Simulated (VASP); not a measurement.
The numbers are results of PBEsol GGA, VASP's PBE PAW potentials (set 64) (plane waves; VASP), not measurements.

A VASP calculation is set up with these files.

### INCAR
```
SIGMA = 0.01
LEPSILON = T
EDIFF = 1E-8   # SCF stop (eV)
NELM = 100   # most electronic steps
LREAL = F   # projection in real space or not
LASPH = T
LCHARG = F
IBRION = 8
ALGO = Normal
LWAVE = F
GGA = PS   # PBEsol
ENCUT = 400   # plane-wave cut-off (eV)
PREC = Accurate
LMAXMIX = 6   # l cut-off of mixed one-centre charges
SYSTEM = HgBr
NSW = 1   # most ionic steps
ISMEAR = 0   # Gaussian
```

**KPOINTS**
```
Automatic mesh
0
Gamma
10 10 10
0 0 0
```

**POSCAR**
```
HgBr
1.0
 -2.3003993501   2.3003993501   5.6137898026
  2.3003993501  -2.3003993501   5.6137898026
  2.3003993501   2.3003993501  -5.6137898026
Hg Br
2 2
Direct
  0.8845362514   0.8845362514   0.0000000000
  0.1154637486   0.1154637486   0.0000000000
  0.6551010295   0.6551010295   0.0000000000
  0.3448989705   0.3448989705   0.0000000000
```

POTCAR, in this order: Hg Br (PBE.64 set). Program: vasp_std.

Output

File OSZICAR:
```
...
RMM:   4    -0.143772191277E+01   -0.35257E-01   -0.13100E-01 11977   0.181E+00    0.324E-01
RMM:   5    -0.147213269281E+01   -0.34411E-01   -0.38056E-03 12764   0.366E-01    0.371E-02
RMM:   6    -0.147396621870E+01   -0.18335E-02   -0.12245E-04 13102   0.558E-02    0.199E-02
RMM:   7    -0.147594865419E+01   -0.19824E-02   -0.38951E-05 12790   0.321E-02    0.692E-03
RMM:   8    -0.147590935574E+01    0.39298E-04   -0.14457E-06 12977   0.586E-03    0.283E-03
RMM:   9    -0.147607179907E+01   -0.16244E-03   -0.73219E-07 12339   0.495E-03    0.496E-04
RMM:  10    -0.147607842235E+01   -0.66233E-05   -0.33989E-08 13099   0.766E-04    0.137E-04
RMM:  11    -0.147607935415E+01   -0.93180E-06    0.58525E-08 11191   0.358E-04    0.415E-05
RMM:  12    -0.147607719333E+01    0.21608E-05   -0.26088E-07  6322   0.768E-05    0.156E-05
RMM:  13    -0.147607748966E+01   -0.29633E-06   -0.75117E-08  4341   0.615E-05    0.253E-06
 Linear response to external field, progress :
  Direction:   3
       N       E                     dE             d eps       ncg     rms          rms(c)
RMM:   1    -0.298214388669E+01   -0.29821E+01   -0.17492E+01  8096   0.496E+00
RMM:   2    -0.310217197620E+01   -0.12003E+00   -0.10344E-01  7573   0.108E+00    0.340E+00
RMM:   3    -0.283638662089E+01    0.26579E+00   -0.35665E-01  6808   0.326E+00    0.234E+00
RMM:   4    -0.288116894958E+01   -0.44782E-01   -0.88592E-02  7564   0.123E+00    0.120E+00
RMM:   5    -0.293944894611E+01   -0.58280E-01   -0.11803E-02  6633   0.834E-01    0.148E-01
RMM:   6    -0.294837527663E+01   -0.89263E-02   -0.12978E-03  7691   0.186E-01    0.627E-02
RMM:   7    -0.295498359089E+01   -0.66083E-02   -0.19419E-04  7529   0.781E-02    0.266E-02
RMM:   8    -0.295602044781E+01   -0.10369E-02   -0.92208E-06  7674   0.150E-02    0.914E-03
RMM:   9    -0.295673522420E+01   -0.71478E-03   -0.29924E-06  7574   0.875E-03    0.295E-03
RMM:  10    -0.295680977401E+01   -0.74550E-04    0.61785E-07  7239   0.354E-03    0.120E-03
RMM:  11    -0.295681574562E+01   -0.59716E-05   -0.11768E-06  7093   0.112E-03    0.220E-04
RMM:  12    -0.295680867424E+01    0.70714E-05   -0.14510E-06  7372   0.490E-04    0.164E-04
RMM:  13    -0.295680910932E+01   -0.43508E-06    0.28556E-07  6074   0.272E-04    0.262E-05
RMM:  14    -0.295680959707E+01   -0.48775E-06   -0.76651E-08  3713   0.784E-05    0.184E-05
RMM:  15    -0.295680928103E+01    0.31604E-06    0.27009E-07  2324   0.594E-05    0.860E-06
 Linear response DOF=           4
 Linear response progress:
  Degree of freedom:   1/  4
       N       E                     dE             d eps       ncg     rms          rms(c)
RMM:   1    -0.383127496480E+00   -0.38313E+00   -0.15805E-01 21588   0.250E+00
RMM:   2    -0.382021306122E+00    0.11062E-02   -0.15582E-03 19848   0.278E-01    0.650E-02
RMM:   3    -0.381435669593E+00    0.58564E-03   -0.10206E-04 19547   0.511E-02    0.383E-02
RMM:   4    -0.380921850399E+00    0.51382E-03   -0.65404E-05 20499   0.416E-02    0.111E-02
RMM:   5    -0.380859443554E+00    0.62407E-04   -0.28832E-06 21119   0.948E-03    0.982E-04
RMM:   6    -0.380844046348E+00    0.15397E-04   -0.15456E-07 20457   0.190E-03    0.592E-04
RMM:   7    -0.380841885041E+00    0.21613E-05   -0.24312E-08 21399   0.877E-04    0.920E-05
RMM:   8    -0.380841984683E+00   -0.99643E-07   -0.19278E-09 21922   0.123E-04    0.522E-05
RMM:   9    -0.380841877013E+00    0.10767E-06   -0.10663E-09 21180   0.986E-05    0.967E-06
RMM:  10    -0.380841911136E+00   -0.34123E-07   -0.58808E-10 21682   0.207E-05    0.328E-06
RMM:  11    -0.380841961883E+00   -0.50746E-07   -0.51803E-10 19403   0.125E-05    0.824E-07
RMM:  12    -0.380841968488E+00   -0.66050E-08    0.84575E-10 13946   0.719E-06    0.130E-07
 Linear response progress:
  Degree of freedom:   2/  4
       N       E                     dE             d eps       ncg     rms          rms(c)
RMM:   1    -0.387531657377E+00   -0.38753E+00   -0.14616E-01  7743   0.255E+00
RMM:   2    -0.384632304007E+00    0.28994E-02   -0.30200E-03  7117   0.334E-01    0.191E-01
RMM:   3    -0.383957400501E+00    0.67490E-03   -0.24072E-04  7435   0.738E-02    0.128E-01
RMM:   4    -0.383348275398E+00    0.60913E-03   -0.88405E-05  7312   0.464E-02    0.319E-02
RMM:   5    -0.383257804866E+00    0.90471E-04   -0.52845E-06  7539   0.156E-02    0.492E-03
RMM:   6    -0.383278227082E+00   -0.20422E-04   -0.42571E-07  7699   0.321E-03    0.167E-03
RMM:   7    -0.383287776547E+00   -0.95495E-05   -0.66511E-08  7491   0.108E-03    0.334E-04
RMM:   8    -0.383289586230E+00   -0.18097E-05   -0.17770E-08  7484   0.442E-04    0.117E-04
RMM:   9    -0.383289812208E+00   -0.22598E-06   -0.91210E-09  7085   0.206E-04    0.432E-05
RMM:  10    -0.383289919966E+00   -0.10776E-06   -0.56312E-09  7547   0.754E-05    0.123E-05
RMM:  11    -0.383289959729E+00   -0.39763E-07   -0.63595E-09  7445   0.262E-05    0.373E-06
RMM:  12    -0.383289951507E+00    0.82220E-08   -0.53789E-09  7166   0.101E-05    0.144E-06
 Linear response progress:
  Degree of freedom:   3/  4
       N       E                     dE             d eps       ncg     rms          rms(c)
RMM:   1    -0.145583909167E+00   -0.14558E+00    0.74838E-02 28197   0.163E+00
RMM:   2    -0.144486899960E+00    0.10970E-02   -0.25491E-03 19604   0.253E-01    0.516E-02
RMM:   3    -0.144613215752E+00   -0.12632E-03   -0.69647E-05 20629   0.341E-02    0.298E-02
RMM:   4    -0.144783104894E+00   -0.16989E-03   -0.16199E-05 21237   0.205E-02    0.385E-03
RMM:   5    -0.144791013768E+00   -0.79089E-05   -0.45917E-07 21585   0.340E-03    0.174E-03
RMM:   6    -0.144790373116E+00    0.64065E-06   -0.46298E-08 21652   0.116E-03    0.557E-04
RMM:   7    -0.144791202032E+00   -0.82892E-06   -0.10471E-08 21615   0.498E-04    0.116E-04
RMM:   8    -0.144791134332E+00    0.67700E-07   -0.23526E-09 21868   0.125E-04    0.324E-05
RMM:   9    -0.144791042138E+00    0.92195E-07   -0.28431E-09 21568   0.572E-05    0.507E-06
RMM:  10    -0.144791070794E+00   -0.28656E-07   -0.92391E-09 21465   0.119E-05    0.351E-06
RMM:  11    -0.144791091255E+00   -0.20461E-07    0.32427E-09 18136   0.893E-06    0.389E-07
RMM:  12    -0.144791088852E+00    0.24033E-08   -0.39198E-09  9209   0.495E-06    0.225E-07
 Linear response progress:
  Degree of freedom:   4/  4
       N       E                     dE             d eps       ncg     rms          rms(c)
RMM:   1    -0.149498100068E+00   -0.14950E+00    0.11079E-01 10410   0.174E+00
RMM:   2    -0.149468396633E+00    0.29703E-04   -0.26980E-03  7152   0.286E-01    0.184E-01
RMM:   3    -0.149675237796E+00   -0.20684E-03   -0.17896E-04  7516   0.642E-02    0.115E-01
RMM:   4    -0.149907061712E+00   -0.23182E-03   -0.75249E-05  7557   0.385E-02    0.201E-02
RMM:   5    -0.149873101544E+00    0.33960E-04   -0.32488E-06  7781   0.976E-03    0.576E-03
RMM:   6    -0.149856935384E+00    0.16166E-04   -0.31572E-07  7546   0.258E-03    0.245E-03
RMM:   7    -0.149855808405E+00    0.11270E-05   -0.27177E-08  7776   0.915E-04    0.484E-04
RMM:   8    -0.149856211529E+00   -0.40312E-06   -0.75418E-09  7908   0.294E-04    0.935E-05
RMM:   9    -0.149856701590E+00   -0.49006E-06   -0.58418E-09  7504   0.107E-04    0.387E-05
RMM:  10    -0.149856737957E+00   -0.36368E-07   -0.66857E-09  7760   0.607E-05    0.939E-06
RMM:  11    -0.149856715647E+00    0.22310E-07   -0.10133E-08  7611   0.188E-05    0.331E-06
RMM:  12    -0.149856721203E+00   -0.55557E-08   -0.15315E-08  6925   0.108E-05    0.118E-06
 Linear response finished
```

**OUTCAR**
```
------------------------ aborting loop because EDIFF is reached ----------------------------------------

 HEAD OF MICROSCOPIC STATIC DIELECTRIC TENSOR (INDEPENDENT PARTICLE, excluding Hartree and local field effects)
 ------------------------------------------------------
           5.652221     0.000000     0.000000
           0.000000     5.652221     0.000000
           0.000000     0.000000    10.460419
 ------------------------------------------------------

 MACROSCOPIC STATIC DIELECTRIC TENSOR (including local field effects in DFT)
 ------------------------------------------------------
           5.139925     0.000000     0.000000
          -0.000000     5.139925     0.000000
           0.000000     0.000000     9.496763
 ------------------------------------------------------

 PIEZOELECTRIC TENSOR (including local field effects)  for field in x, y, z        (e  Angst)
          XX          YY          ZZ          XY          YZ          ZX
  --------------------------------------------------------------------------------
  x     0.00000     0.00000     0.00000     0.00000     0.00000     0.00000
  y     0.00000     0.00000     0.00000     0.00000     0.00000     0.00000
  z     0.00000     0.00000     0.00000     0.00000     0.00000     0.00000

 PIEZOELECTRIC TENSOR (including local field effects)  for field in x, y, z        (C/m^2)
          XX          YY          ZZ          XY          YZ          ZX
  --------------------------------------------------------------------------------
  x     0.00000     0.00000     0.00000     0.00000     0.00000     0.00000
  y     0.00000     0.00000     0.00000     0.00000     0.00000     0.00000
  z     0.00000     0.00000     0.00000     0.00000     0.00000     0.00000

 BORN EFFECTIVE CHARGES (including local field effects) (in |e|, cummulative output)
 ---------------------------------------------------------------------------------
 ion    1
    1     1.44528    -0.00000     0.00000
    2     0.00000     1.44528     0.00000
    3     0.00000     0.00000     2.54421
 ion    2
    1     1.44528    -0.00000     0.00000
    2     0.00000     1.44528     0.00000
    3     0.00000     0.00000     2.54421
 ion    3
    1    -1.44528     0.00000     0.00000
    2     0.00000    -1.44528     0.00000
    3     0.00000    -0.00000    -2.54421
 ion    4
    1    -1.44528     0.00000     0.00000
    2     0.00000    -1.44528     0.00000
    3     0.00000    -0.00000    -2.54421

   1 f  =    6.224984 THz    39.112731 2PiTHz  207.643129 cm-1    25.744455 meV
             X         Y         Z           dx          dy          dz
      0.000000  0.000000  9.931201     0.000000   -0.000000    0.587654
      0.000000  0.000000  1.296378    -0.000000    0.000000   -0.587654
      0.000000  0.000000  7.355199    -0.000000    0.000000   -0.393273
      0.000000  0.000000  3.872381     0.000000   -0.000000    0.393273

   2 f  =    4.654246 THz    29.243490 2PiTHz  155.248937 cm-1    19.248406 meV
             X         Y         Z           dx          dy          dz
      0.000000  0.000000  9.931201     0.000000   -0.000000    0.377530
      0.000000  0.000000  1.296378    -0.000000    0.000000    0.377530
      0.000000  0.000000  7.355199    -0.000000    0.000000   -0.597889
      0.000000  0.000000  3.872381     0.000000   -0.000000   -0.597889

   3 f  =    3.698389 THz    23.237660 2PiTHz  123.364962 cm-1    15.295299 meV
             X         Y         Z           dx          dy          dz
      0.000000  0.000000  9.931201     0.000000    0.000000   -0.393273
      0.000000  0.000000  1.296378    -0.000000   -0.000000    0.393273
      0.000000  0.000000  7.355199    -0.000000   -0.000000   -0.587654
      0.000000  0.000000  3.872381     0.000000    0.000000    0.587654

   4 f  =    2.603899 THz    16.360780 2PiTHz   86.856722 cm-1    10.768856 meV
             X         Y         Z           dx          dy          dz
      0.000000  0.000000  9.931201     0.000671    0.098720    0.000000
      0.000000  0.000000  1.296378    -0.000671   -0.098720   -0.000000
      0.000000  0.000000  7.355199    -0.004761   -0.700165    0.000000
      0.000000  0.000000  3.872381     0.004761    0.700165   -0.000000

   5 f  =    2.603899 THz    16.360780 2PiTHz   86.856722 cm-1    10.768856 meV
             X         Y         Z           dx          dy          dz
      0.000000  0.000000  9.931201    -0.098720    0.000671    0.000000
      0.000000  0.000000  1.296378     0.098720   -0.000671    0.000000
      0.000000  0.000000  7.355199     0.700165   -0.004761   -0.000000
      0.000000  0.000000  3.872381    -0.700165    0.004761   -0.000000

   6 f  =    1.229750 THz     7.726750 2PiTHz   41.020061 cm-1     5.085837 meV
             X         Y         Z           dx          dy          dz
      0.000000  0.000000  9.931201    -0.000484    0.381215    0.000000
      0.000000  0.000000  1.296378    -0.000484    0.381215    0.000000
      0.000000  0.000000  7.355199     0.000757   -0.595545    0.000000
      0.000000  0.000000  3.872381     0.000757   -0.595545    0.000000

   7 f  =    1.229750 THz     7.726750 2PiTHz   41.020061 cm-1     5.085837 meV
             X         Y         Z           dx          dy          dz
      0.000000  0.000000  9.931201     0.381215    0.000484    0.000000
      0.000000  0.000000  1.296378     0.381215    0.000484   -0.000000
      0.000000  0.000000  7.355199    -0.595545   -0.000757   -0.000000
      0.000000  0.000000  3.872381    -0.595545   -0.000757   -0.000000

   8 f  =    0.925006 THz     5.811987 2PiTHz   30.854893 cm-1     3.825517 meV
             X         Y         Z           dx          dy          dz
      0.000000  0.000000  9.931201     0.697436    0.061943   -0.000000
      0.000000  0.000000  1.296378    -0.697436   -0.061943   -0.000000
      0.000000  0.000000  7.355199     0.098336    0.008734   -0.000000
      0.000000  0.000000  3.872381    -0.098336   -0.008734    0.000000

   9 f  =    0.925006 THz     5.811987 2PiTHz   30.854893 cm-1     3.825517 meV
             X         Y         Z           dx          dy          dz
      0.000000  0.000000  9.931201     0.061943   -0.697436   -0.000000
      0.000000  0.000000  1.296378    -0.061943    0.697436   -0.000000
      0.000000  0.000000  7.355199     0.008734   -0.098336   -0.000000
...
```
(Selected blocks of OUTCAR.)

The dielectric response may not be converged in the k-mesh; for small gaps it tends to come out too large. Without a dispersion term in the relaxation, distances and binding between the weakly bound layers, chains or molecules are unreliable, and so is what depends on them.

The structure comes from a computed database's HgBr entry (I4/mmm); how it stands against other phases isn't given here. It was relaxed first, which changed the volume by -6 %.
